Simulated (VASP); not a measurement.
Here is the system:

```xyz
2
Lattice="0.0000 2.1032 2.1032 2.1032 0.0000 2.1032 2.1032 2.1032 0.0000" Properties=species:S:1:pos:R:3 pbc="T T T"
Ti     0.0000     0.0000     0.0000
N      2.1032     2.1032     2.1032
```

Computed with PBEsol GGA, VASP's PBE PAW potentials (set 64) (plane waves; VASP). Numerical set-up: 600 eV cut-off, 14×14×14 Γ-centred mesh, first-order Methfessel-Paxton smearing of 0.10 eV, potentials Ti_sv N.

Stress in GPa, positive for a compressed cell; the cube axes lie along x, y and z, and the ions stay on their sites.

```csv
strain,σxx,σyy,σzz
none,-0.13,-0.13,-0.13
"εyy = +1.0 %, εzz = +1.0 %",-2.67,-7.31,-7.31
"εxx = -2.0 %, εyy = -2.0 %, εzz = -2.0 %",20.45,20.45,20.45
```

Question: Fit C11 and C12 to these rows, and predict the stress for εxx = -4.0 %, εzz = -4.0 %.

Answer: Least squares on Δσ_i = −C11 ε_i − C12 (ε_j + ε_k) over all components shown gives C11 = 646 GPa and C12 = 182 GPa, and so σxx, σyy, σzz = 33.01, 14.45, 33.01 GPa. The run gave 39.82, 10.85, 39.82 GPa; the difference comes mostly from non-linear terms. They also enter the fit, which mixes a small tension with a larger compression, so the fitted values, C12 above all, are effective ones and not the elastic constants at zero strain.

Left out are shears, moved atoms, failed runs and, from the fit, strains over 2.5 %.

The compound is TiN in the rock salt structure. The electron count is odd and the run is not spin-polarised, which forces a metal.
